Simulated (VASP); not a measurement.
# Hf3Ge in VASP: further runs

The runs below take Hf3Ge through single point, with PBE.

Everything below comes from runs of VASP 6.6.1. Logs are shortened: lines on timing, memory, paths and dates and some standing lists are left out, and cuts for length are marked.

## 1. The cell of the first run

The structure is cubic, space group Im-3m (No. 229). The conventional cell has a = 5.709 Å, b = 5.709 Å, c = 5.709 Å, α = 90.00°, β = 90.00°, γ = 90.00°. Within 3.8 Å of Hf (site symmetry 4/mmm) lie 4 Hf at 2.85 Å and 2 Ge at 2.85 Å. Ge (site symmetry m-3m) has 6 Hf at 2.85 Å within 3.8 Å.

The cell was generated, and may not be a known phase.

## 2. Single point, PBE

File INCAR:

```
SYSTEM = Hf3Ge
PREC = Accurate
ENCUT = 500
EDIFF = 1E-6
ISMEAR = 0
SIGMA = 0.2
LREAL = .False.
LASPH = .True.
NELM = 120
ALGO = Normal
ISIF = 2
LWAVE = .False.
LCHARG = .False.
GGA = PE
NBANDS = 30
GGA_COMPAT = .False.
```

File KPOINTS:

```
Automatic mesh
0
Gamma
  5 5 5
  0 0 0
```

File POSCAR:

```
Hf3Ge
1.0
   -2.8544798828      2.8544798828      2.8544798828
    2.8544798828     -2.8544798828      2.8544798828
    2.8544798828      2.8544798828     -2.8544798828
Hf Ge
3 1
Direct
    0.0000000000      0.5000000000      0.5000000000
    0.5000000000      0.0000000000      0.5000000000
    0.5000000000      0.5000000000      0.0000000000
    0.0000000000      0.0000000000      0.0000000000
```

Potentials or basis: VASP PAW PBE potentials, release 64 (Hf_pv, Ge_d).

The run is started by

```sh
cat potpaw_PBE.64/Hf_pv/POTCAR potpaw_PBE.64/Ge_d/POTCAR > POTCAR
mpirun -np 1 vasp_std > vasp.out
```

OUTCAR:

```text
SYSTEM = Hf3Ge
   PREC = Accurate
   ENCUT = 500
   EDIFF = 1E-6
   ISMEAR = 0
   LREAL = .False.
   LASPH = .True.
   NELM = 120
   ISIF = 2
   GGA = PE

 ion  position               nearest neighbor table
   1  0.000  0.500  0.500-   2 2.85   3 2.85   4 2.85   4 2.85   3 2.85   2 2.85
   2  0.500  0.000  0.500-   1 2.85   3 2.85   4 2.85   3 2.85   4 2.85   1 2.85
   3  0.500  0.500  0.000-   1 2.85   2 2.85   4 2.85   2 2.85   1 2.85   4 2.85
   4  0.000  0.000  0.000-   1 2.85   2 2.85   3 2.85   1 2.85   2 2.85   3 2.85

  LATTYP: Found a body centered cubic cell.
 ALAT       =     5.7089597656

  Lattice vectors:

 A1 = (  -2.8544798828,   2.8544798828,   2.8544798828)
 A2 = (   2.8544798828,  -2.8544798828,   2.8544798828)
 A3 = (   2.8544798828,   2.8544798828,  -2.8544798828)

Analysis of symmetry for initial positions (statically):
=====================================================================
 Subroutine PRICEL returns:
 Original cell was already a primitive cell.

 Routine SETGRP: Setting up the symmetry group for a
 body centered cubic supercell.

 Subroutine GETGRP returns: Found 48 space group operations
 (whereof 48 operations were pure point group operations)
 out of a pool of 48 trial point group operations.

The static configuration has the point symmetry O_h .

Analysis of symmetry for dynamics (positions and initial velocities):
=====================================================================
 Subroutine PRICEL returns:
 Original cell was already a primitive cell.

 Routine SETGRP: Setting up the symmetry group for a
 body centered cubic supercell.

 Subroutine GETGRP returns: Found 48 space group operations
 (whereof 48 operations were pure point group operations)
 out of a pool of 48 trial point group operations.

The dynamic configuration has the point symmetry O_h .

 Subroutine INISYM returns: Found 48 space group operations
 (whereof 48 operations are pure point group operations),
 and found     1 'primitive' translations

----------------------------------------------------------------------------------------

                                     Primitive cell

  volume of cell :      93.0338

  direct lattice vectors                    reciprocal lattice vectors
    -2.854479883  2.854479883  2.854479883     0.000000000  0.175163259  0.175163259
     2.854479883 -2.854479883  2.854479883     0.175163259  0.000000000  0.175163259
     2.854479883  2.854479883 -2.854479883     0.175163259  0.175163259  0.000000000

  length of vectors
     4.944104186  4.944104186  4.944104186     0.247718257  0.247718257  0.247718257

  position of ions in fractional coordinates (direct lattice)
     0.000000000  0.500000000  0.500000000
     0.500000000  0.000000000  0.500000000
     0.500000000  0.500000000  0.000000000
     0.000000000  0.000000000  0.000000000

  ion indices of the primitive-cell ions
   primitive index   ion index
                 1           1
                 2           2
                 3           3
                 4           4

----------------------------------------------------------------------------------------

 KPOINTS: Automatic mesh

Automatic generation of k-mesh.
 Grid dimensions read from file:
 generate k-points for:    5    5    5

 Generating k-lattice:

  Cartesian coordinates                     Fractional coordinates (reciprocal lattice)
     0.000000000  0.035032652  0.035032652     0.200000000  0.000000000  0.000000000
     0.035032652  0.000000000  0.035032652     0.000000000  0.200000000  0.000000000
     0.035032652  0.035032652  0.000000000     0.000000000  0.000000000  0.200000000

  Length of vectors
     0.049543651  0.049543651  0.049543651

  Shift w.r.t. Gamma in fractional coordinates (k-lattice)
     0.000000000  0.000000000  0.000000000

 Subroutine IBZKPT returns following result:
 ===========================================

 Found     10 irreducible k-points:

 Following reciprocal coordinates:
            Coordinates               Weight
  0.000000  0.000000  0.000000      1.000000
  0.200000  0.000000  0.000000     12.000000
  0.400000  0.000000  0.000000     12.000000
  0.200000  0.200000  0.000000     24.000000
  0.400000  0.200000  0.000000     24.000000
  0.200000  0.200000  0.200000      8.000000
 -0.200000  0.200000  0.200000      6.000000
 -0.400000  0.400000  0.200000     24.000000
 -0.400000 -0.400000  0.200000      8.000000
 -0.400000  0.400000  0.400000      6.000000
   k-points           NKPTS =     10   k-points in BZ     NKDIM =     10   number of bands    NBANDS=     30
   number of dos      NEDOS =    301   number of ions     NIONS =      4
   total plane-waves  NPLWV =  46656
   dimension x,y,z NGX =    36 NGY =   36 NGZ =   36
   dimension x,y,z NGXF=    72 NGYF=   72 NGZF=   72
   ions per type =               3   1
   NGX,Y,Z   is equivalent  to a cutoff of  12.11, 12.11, 12.11 a.u.
   NGXF,Y,Z  is equivalent  to a cutoff of  24.21, 24.21, 24.21 a.u.
 SYSTEM =  Hf3Ge
   PREC   = accura    normal or accurate (medium, high low for compatibility)
   ISTART =      0    job   : 0-new  1-cont  2-samecut
   ICHARG =      2    charge: 1-file 2-atom 10-const
   ISPIN  =      1    spin polarized calculation?
   LNONCOLLINEAR =      F non collinear calculations
   LSORBIT =      F    spin-orbit coupling
   LASPH  =      T    aspherical Exc in radial PAW
   ENCUT  =  500.0 eV  36.75 Ry    6.06 a.u.   9.01  9.01  9.01*2*pi/ulx,y,z
   NELM   =    120;   NELMIN=  2; NELMDL= -5     # of ELM steps
   EDIFF  = 0.1E-05   stopping-criterion for ELM
   LREAL  =      F    real-space projection
   EDIFFG = 0.1E-04   stopping-criterion for IOM
   NSW    =      0    number of steps for IOM
   IBRION =     -1    ionic relax: 0-MD 1-quasi-New 2-CG
   NFREE  =      0    steps in history (QN), initial steepest desc. (CG)
   ISIF   =      2    stress and relaxation
   ISYM   =      2    0-nonsym 1-usesym 2-fastsym
   POTIM  = 0.5000    time-step for ionic-motion
   TEBEG  =    0.0;   TEEND  =   0.0 temperature during run
   PSTRESS=    0.0 pullay stress
   NELECT =      44.0000    total number of electrons
   NUPDOWN=      -1.0000    fix difference up-down
   EMIN   =  10.00;   EMAX   =-10.00  energy-range for DOS
   EFERMI =   0.00;   METHOD = LEGACY
   ISMEAR =     0;   SIGMA  =   0.20  broadening in eV -4-tet -1-fermi 0-gaus
   EFERMI_NEDOS =   21; number of points for ismear=-14 and -15
   IALGO  =     38    algorithm
   IMIX   =      4    mixing-type and parameters
     AMIX     =   0.40;   BMIX     =  1.00
     AMIX_MAG =   1.60;   BMIX_MAG =  1.00
  volume/ion in A,a.u.               =      23.26       156.96
  Fermi-wavevector in a.u.,A,eV,Ry     =   1.275495  2.410336 22.135146  1.626887
  Thomas-Fermi vector in A             =   2.408204
   LORBIT       =      0    0 simple, 1 ext, 2 COOP (PROOUT), +10 PAW based schemes
   GGA     = PE    functional components
   LHFCALC =     F    Hartree Fock is set to
   AEXX    =    0.0000 exact exchange contribution
   IVDW    =     0    specifies the selected vdW correction
   LEPSILON=     F    determine dielectric tensor
   LRPA    =     F    only Hartree local field effects (RPA)
 non-spin polarized calculation
 Gauss-broadening in eV      SIGMA  =   0.20
  energy-cutoff  :      500.00
  volume of cell :       93.03
 maximum number of plane-waves:      2382
   NGX = 19   NGY = 19   NGZ = 19

 number of electron      43.9999972 magnetization

 Free energy of the ion-electron system (eV)
  ---------------------------------------------------
  ext. energy  EPLUGINS =         0.00000000
  ---------------------------------------------------
  free energy    TOTEN  =       -31.91224262 eV

  energy without entropy =      -31.81193004  energy(sigma->0) =      -31.86208633

 E-fermi :   4.5901     XC(G=0): -10.8182

 val. band max:        4.5648012295   @ k =   0.4000   0.0000   0.0000
 cond. band min:       4.6221478990   @ k =  -0.4000   0.4000   0.2000
 fundamental gap:      0.0573466695
 Fermi energy:         4.5900962985

 k-point     1 :       0.0000    0.0000    0.0000
  band No.  band energies     occupation
      1     -26.5708      2.00000
      2     -26.5708      2.00000
      3     -26.5708      2.00000
      4     -26.1363      2.00000
      5     -26.1363      2.00000
      6     -26.1363      2.00000
[... 22 lines left out ...]
     29       8.3093      0.00000
     30       9.3102      0.00000

 k-point     2 :       0.2000    0.0000    0.0000
  band No.  band energies     occupation
      1     -26.5723      2.00000
      2     -26.4811      2.00000
      3     -26.4754      2.00000
      4     -26.1461      2.00000
      5     -26.1346      2.00000
      6     -26.1320      2.00000
[... 22 lines left out ...]
     29       8.1901      0.00000
     30       8.2490      0.00000

 k-point     3 :       0.4000    0.0000    0.0000
  band No.  band energies     occupation
      1     -26.5748      2.00000
      2     -26.2496      2.00000
      3     -26.2296      2.00000
      4     -26.1512      2.00000
      5     -26.1317      2.00000
      6     -26.1198      2.00000
[... 22 lines left out ...]
     29       7.4160      0.00000
     30       7.5861      0.00000

 k-point     4 :       0.2000    0.2000    0.0000
  band No.  band energies     occupation
      1     -26.4848      2.00000
      2     -26.4797      2.00000
      3     -26.2272      2.00000
      4     -26.1630      2.00000
      5     -26.1296      2.00000
      6     -26.1264      2.00000
[... 154 lines left out ...]
     29       7.6367      0.00000
     30       8.2276      0.00000

 k-point     9 :      -0.4000   -0.4000    0.2000
  band No.  band energies     occupation
      1     -26.5074      2.00000
      2     -26.4994      2.00000
      3     -26.4994      2.00000
      4     -26.1273      2.00000
      5     -26.1073      2.00000
      6     -26.1073      2.00000
[... 22 lines left out ...]
     29       8.0132      0.00000
     30       8.0132      0.00000

 k-point    10 :      -0.4000    0.4000    0.4000
  band No.  band energies     occupation
      1     -26.5976      2.00000
      2     -26.5976      2.00000
      3     -26.5122      2.00000
      4     -26.1116      2.00000
      5     -26.1116      2.00000
      6     -26.1049      2.00000
[... 22 lines left out ...]
     29       7.5973      0.00000
     30       8.9314      0.00000

------------------------ aborting loop because EDIFF is reached ----------------------------------------

  FORCE on cell =-STRESS in cart. coord.  units (eV):
  Direction    XX          YY          ZZ          XY          YZ          ZX
  --------------------------------------------------------------------------------------
  -------------------------------------------------------------------------------------
  Total       -0.2379333     -0.2379333     -0.2379333      0.0000000      0.0000000     -0.0000000
  in kB       -4.0975564     -4.0975564     -4.0975564      0.0000000      0.0000000     -0.0000000
  external PRESSURE =      -4.0975564 kB  Pullay stress =       0.0000000 kB

 VOLUME and BASIS-vectors are now :
 -----------------------------------------------------------------------------
  energy-cutoff  :      500.00
  volume of cell :       93.03
      direct lattice vectors                 reciprocal lattice vectors
    -2.854479883  2.854479883  2.854479883     0.000000000  0.175163259  0.175163259
     2.854479883 -2.854479883  2.854479883     0.175163259  0.000000000  0.175163259
     2.854479883  2.854479883 -2.854479883     0.175163259  0.175163259  0.000000000

 POSITION                                       TOTAL-FORCE (eV/Angst)
 -----------------------------------------------------------------------------------
      2.85448      0.00000      0.00000        -0.000000     -0.000000      0.000000
      0.00000      2.85448      0.00000        -0.000000      0.000000     -0.000000
      0.00000      0.00000      2.85448         0.000000     -0.000000      0.000000
      0.00000      0.00000      0.00000         0.000000     -0.000000      0.000000
 -----------------------------------------------------------------------------------
    total drift:                                0.000000      0.000000     -0.000000

  FREE ENERGIE OF THE ION-ELECTRON SYSTEM (eV)
  ---------------------------------------------------
  free  energy   TOTEN  =       -31.9122426165 eV

  energy  without entropy=      -31.8119300389  energy(sigma->0) =      -31.86208633
```

Run time: 42 s. Hardware: 1 thread of Intel Xeon 8481C, shared host; peak memory 0.21 GiB.

What came out:

- Free energy: -31.9122 eV
- Pressure: -0.4 GPa
- Band gap on the k mesh: zero (bands 22 and 23 overlap by 0.86 eV)

Levels at points of the mesh, in eV from the Fermi level:
| k point | band 18 | band 19 | band 20 | band 21 | band 22 | band 23 | band 24 | band 25 | band 26 | band 27 |
| --- | --- | --- | --- | --- | --- | --- | --- | --- | --- | --- |
| (0.00, 0.00, 0.00) | -2.51 | -2.51 | -1.50 | -1.50 | -0.37 | -0.37 | -0.37 | 2.17 | 2.17 | 3.72 |

Caveat: spin-orbit coupling is left out, which moves the levels of the heavy elements.

## 3. Single point, PBE

This run uses another cell than the first one, of 23.17 Å³/atom.

File INCAR:

```
PREC = Accurate ; ENCUT = 500
EDIFF = 1E-6 ; ISMEAR = 0
SIGMA = 0.2 ; LREAL = F
LASPH = T ; NELM = 120
ALGO = Normal ; ISIF = 2
LWAVE = F ; LCHARG = T
GGA = PE ; LELF = T
LVHAR = T ; NBANDS = 30
GGA_COMPAT = F
```

File KPOINTS:

```
regular mesh
0
Gamma
  5 5 5
```

File POSCAR:

```
Hf3Ge
1.0
   -2.8521489883      2.8521489883      2.8486566787
    2.8521489883     -2.8521489883      2.8486566787
    2.8521489883      2.8521489883     -2.8486566787
Hf Ge
3 1
Direct
    0.5000000000      0.0000000000      0.5000000000
    0.0000000000      0.5000000000      0.5000000000
    0.5000000000      0.5000000000      0.0000000000
    0.0000000000      0.0000000000      0.0000000000
```

Potentials or basis: VASP PAW PBE potentials, release 64 (Hf_pv, Ge_d).

The run is started by

```sh
cat potpaw_PBE.64/Hf_pv/POTCAR potpaw_PBE.64/Ge_d/POTCAR > POTCAR
mpirun -np 1 vasp_std > vasp.out
```

It took 50 s on 1 thread of Intel Xeon (Emerald Rapids), shared host; peak memory 0.22 GiB.

The run converged. Its results:

* Free energy: -31.9126 eV
* Pressure: -0.1 GPa
* Band gap on the k mesh: zero (bands 22 and 23 overlap by 0.87 eV)

Stress tensor (GPa, compression positive):
```
-0.16  0.00  0.00
 0.00 -0.16  0.00
 0.00  0.00  0.02
```

Levels at points of the mesh, in eV from the Fermi level:
```tsv
k point	band 19	band 20	band 21	band 22	band 23	band 24	band 25	band 26
(0.00, 0.00, 0.00)	-2.52	-1.51	-1.50	-0.37	-0.37	-0.37	2.18	2.18
```

Caveat: spin-orbit coupling is left out, which moves the levels of the heavy elements.

The gap in the log of VASP goes by the Fermi energy; the results here count the filled bands.